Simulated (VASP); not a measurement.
These are rev-vdW-DF2, VASP's PBE PAW potentials (set 64) (plane waves; VASP) values and carry that method's errors.

VASP ran on this input.

### POSCAR
```
HgSe
1
    0.0000000000     3.1094582820     3.1094582820
    3.1094582820     0.0000000000     3.1094582820
    3.1094582820     3.1094582820     0.0000000000
Hg Se
1 1
Direct
  0.0000000000   0.0000000000   0.0000000000
  0.2500000000   0.2500000000   0.2500000000
```

**KPOINTS**
```
k-points along high-symmetry lines
15
Line-mode
Reciprocal
  0.000000   0.000000   0.000000 ! GAMMA
 -0.500000  -0.500000   0.000000 ! X

 -0.500000  -0.500000   0.000000 ! X
 -0.375000  -0.375000   0.250000 ! U

 -0.375000  -0.000000   0.375000 ! K
  0.000000   0.000000   0.000000 ! GAMMA

  0.000000   0.000000   0.000000 ! GAMMA
  0.000000   0.000000   0.500000 ! L

  0.000000   0.000000   0.500000 ! L
 -0.500000  -0.250000   0.250000 ! W

 -0.500000  -0.250000   0.250000 ! W
 -0.500000  -0.500000   0.000000 ! X
```

INCAR:
```
! general
SYSTEM  =HgSe
PREC    =Accurate
ENCUT   =520   ! plane-wave cut-off (eV)
LREAL   =.False.
LASPH   =.True.
ICHARG  =11   ! fixed density

! electronic loop
EDIFF   =1E-7   ! SCF stop (eV)
NELM    =100
ALGO    =Normal
LMAXMIX =6   ! l cut-off of mixed one-centre charges

! smearing
ISMEAR  =0
SIGMA   =0.05   ! width (eV)

! functional
GGA     =MK
LUSE_VDW=.True.
AGGAC   =0.0
PARAM1  =0.1234568
PARAM2  =0.7114
ZAB_VDW =-1.8867

! output
LWAVE   =.False.
LCHARG  =.False.
LORBIT  =11
```

POTCAR, in this order: Hg Se (PBE.64 set). Program: vasp_std. Read from the step before: CHGCAR.

Output of the run:

File OUTCAR:
```
 ion  position               nearest neighbor table
   1  0.000  0.000  0.000-   2 2.69   2 2.69   2 2.69   2 2.69
   2  0.250  0.250  0.250-   1 2.69   1 2.69   1 2.69   1 2.69
  LATTYP: Found a face centered cubic cell.
 ALAT       =     6.2189165640
 Subroutine PRICEL returns:
 Original cell was already a primitive cell.
 Subroutine GETGRP returns: Found 24 space group operations
The static configuration has the point symmetry T_d .
The dynamic configuration has the point symmetry T_d .
 Subroutine INISYM returns: Found 24 space group operations
   k-points           NKPTS =     90   k-points in BZ     NKDIM =     90   number of bands    NBANDS=     13
   number of dos      NEDOS =    301   number of ions     NIONS =      2
   total plane-waves  NPLWV =  46656
   dimension x,y,z NGX =    36 NGY =   36 NGZ =   36
   dimension x,y,z NGXF=    72 NGYF=   72 NGZF=   72
   ions per type =               1   1
   PREC   = accura    normal or accurate (medium, high low for compatibility)
   ISTART =      0    job   : 0-new  1-cont  2-samecut
   ICHARG =     11    charge: 1-file 2-atom 10-const
   ISPIN  =      1    spin polarized calculation?
   LNONCOLLINEAR =      F non collinear calculations
   LSORBIT =      F    spin-orbit coupling
   INIWAV =      1    electr: 0-lowe 1-rand  2-diag
   ENCUT  =  520.0 eV  38.22 Ry    6.18 a.u.   8.18  8.18  8.18*2*pi/ulx,y,z
   NELM   =    100;   NELMIN=  2; NELMDL= -5     # of ELM steps
   EDIFF  = 0.1E-06   stopping-criterion for ELM
   LREAL  =      F    real-space projection
   NLSPLINE    = F    spline interpolate recip. space projectors
   LMAXMIX     =    6 max onsite mixed and CHGCAR
   VOSKOWN=      0    Vosko Wilk Nusair interpolation
   EDIFFG = 0.1E-05   stopping-criterion for IOM
   NSW    =      0    number of steps for IOM
   NBLOCK =      1;   KBLOCK =      1    inner block; outer block
   IBRION =     -1    ionic relax: 0-MD 1-quasi-New 2-CG
   NFREE  =      0    steps in history (QN), initial steepest desc. (CG)
   ISIF   =      2    stress and relaxation
   ISYM   =      2    0-nonsym 1-usesym 2-fastsym
   TEIN   =    0.0    initial temperature
   TEBEG  =    0.0;   TEEND  =   0.0 temperature during run
   SMASS  =  -3.00    Nose mass-parameter (am)
   PSTRESS=    0.0 pullay stress
   NELECT =      18.0000    total number of electrons
   EFERMI =   0.00;   METHOD = LEGACY
   ISMEAR =     0;   SIGMA  =   0.05  broadening in eV -4-tet -1-fermi 0-gaus
   IALGO  =     38    algorithm
   LDIAG  =      T    sub-space diagonalisation (order eigenvalues)
   IMIX   =      4    mixing-type and parameters
     AMIX     =   0.40;   BMIX     =  1.00
     AMIX_MAG =   1.60;   BMIX_MAG =  1.00
     AMIN     =   0.10
   GGA     = MK    functional components
   VOSKOWN =     0    Vosko Wilk Nusair interpolation
   LHFCALC =     F    Hartree Fock is set to
   LHFONE  =     F    Hartree Fock one center treatment
   AEXX    =    0.0000 exact exchange contribution
   LUSE_VDW   =     T    switch on vdW DFT
   IVDW    =     0    specifies the selected vdW correction
   LEPSILON=     F    determine dielectric tensor
   LRPA    =     F    only Hartree local field effects (RPA)
  energy-cutoff  :      520.00
  volume of cell :       60.13
      direct lattice vectors                 reciprocal lattice vectors
     0.000000000  3.109458282  3.109458282    -0.160799713  0.160799713  0.160799713
     3.109458282  0.000000000  3.109458282     0.160799713 -0.160799713  0.160799713
     3.109458282  3.109458282  0.000000000     0.160799713  0.160799713 -0.160799713
 k-point     1 :   0.0000 0.0000 0.0000  plane waves:    1639
 k-point     2 :  -0.0357-0.0357 0.0000  plane waves:    1639
 k-point     3 :  -0.0714-0.0714 0.0000  plane waves:    1623
 k-point     4 :  -0.1071-0.1071 0.0000  plane waves:    1611
 k-point     5 :  -0.1429-0.1429 0.0000  plane waves:    1607
 k-point     6 :  -0.1786-0.1786 0.0000  plane waves:    1619
 k-point     7 :  -0.2143-0.2143 0.0000  plane waves:    1615
 k-point     8 :  -0.2500-0.2500 0.0000  plane waves:    1612
 k-point     9 :  -0.2857-0.2857 0.0000  plane waves:    1620
...
```

File OSZICAR:
```
       N       E                     dE             d eps       ncg     rms          rms(c)
DAV:   1     0.117418224993E+03    0.11742E+03   -0.86065E+03  2348   0.122E+03
DAV:   2     0.528294555252E+01   -0.11214E+03   -0.10674E+03  2720   0.282E+02
DAV:   3     0.569148785652E+00   -0.47138E+01   -0.46768E+01  2760   0.582E+01
DAV:   4     0.542727319847E+00   -0.26421E-01   -0.26348E-01  2590   0.445E+00
DAV:   5     0.542570828179E+00   -0.15649E-03   -0.15649E-03  2740   0.319E-01
DAV:   6     0.542569140270E+00   -0.16879E-05   -0.16879E-05  2650   0.296E-02
DAV:   7     0.542569114595E+00   -0.25675E-07   -0.25732E-07  2750   0.308E-03
   1 F= 0.54256911E+00 E0= 0.54430233E+00  d E =-.346643E-02
```

**OUTCAR**
```
 val. band max:        1.0109036695   @ k =   0.0000   0.0000   0.0000

 cond. band min:       1.0803556449   @ k =   0.0000   0.0000   0.0357



 k-point     1 :       0.0000    0.0000    0.0000
  band No.  band energies     occupation
      1     -12.0312      2.00000
      2      -5.7800      2.00000
      3      -5.7800      2.00000
      4      -5.7800      2.00000
      5      -5.1511      2.00000
      6      -5.1511      2.00000
      7      -0.1391      2.00000
      8       1.0109      1.48045
      9       1.0109      1.48045
     10       1.0109      1.48045
     11       6.5349      0.00000
     12       6.5349      0.00000
     13       6.5349      0.00000

 k-point     2 :      -0.0357   -0.0357    0.0000
  band No.  band energies     occupation
      1     -12.0248      2.00000
      2      -5.7798      2.00000
      3      -5.7756      2.00000
      4      -5.7756      2.00000
      5      -5.1529      2.00000
      6      -5.1499      2.00000
      7      -0.2526      2.00000
      8       0.9784      1.88201
      9       0.9784      1.88201
     10       1.1320      0.00542
     11       6.4281      0.00000
     12       6.5756      0.00000
     13       6.5756      0.00000

 k-point     3 :      -0.0714   -0.0714    0.0000
  band No.  band energies     occupation
      1     -12.0056      2.00000
      2      -5.7790      2.00000
      3      -5.7627      2.00000
      4      -5.7627      2.00000
      5      -5.1581      2.00000
      6      -5.1465      2.00000
      7      -0.5100      2.00000
      8       0.8845      1.99998
      9       0.8845      1.99998
     10       1.4108      0.00000
     11       6.1645      0.00000
     12       6.6945      0.00000
     13       6.6945      0.00000

 k-point     4 :      -0.1071   -0.1071    0.0000
  band No.  band energies     occupation
      1     -11.9745      2.00000
      2      -5.7767      2.00000
      3      -5.7415      2.00000
      4      -5.7415      2.00000
...
```

The density is held fixed in this step, so its total energy and stress have no physical meaning. Unless said otherwise, spin-orbit coupling is left out, though it shifts the bands of the heavy elements here.

The compound is HgSe in the zinc blende structure. It was relaxed first, which changed the volume by +7 %.
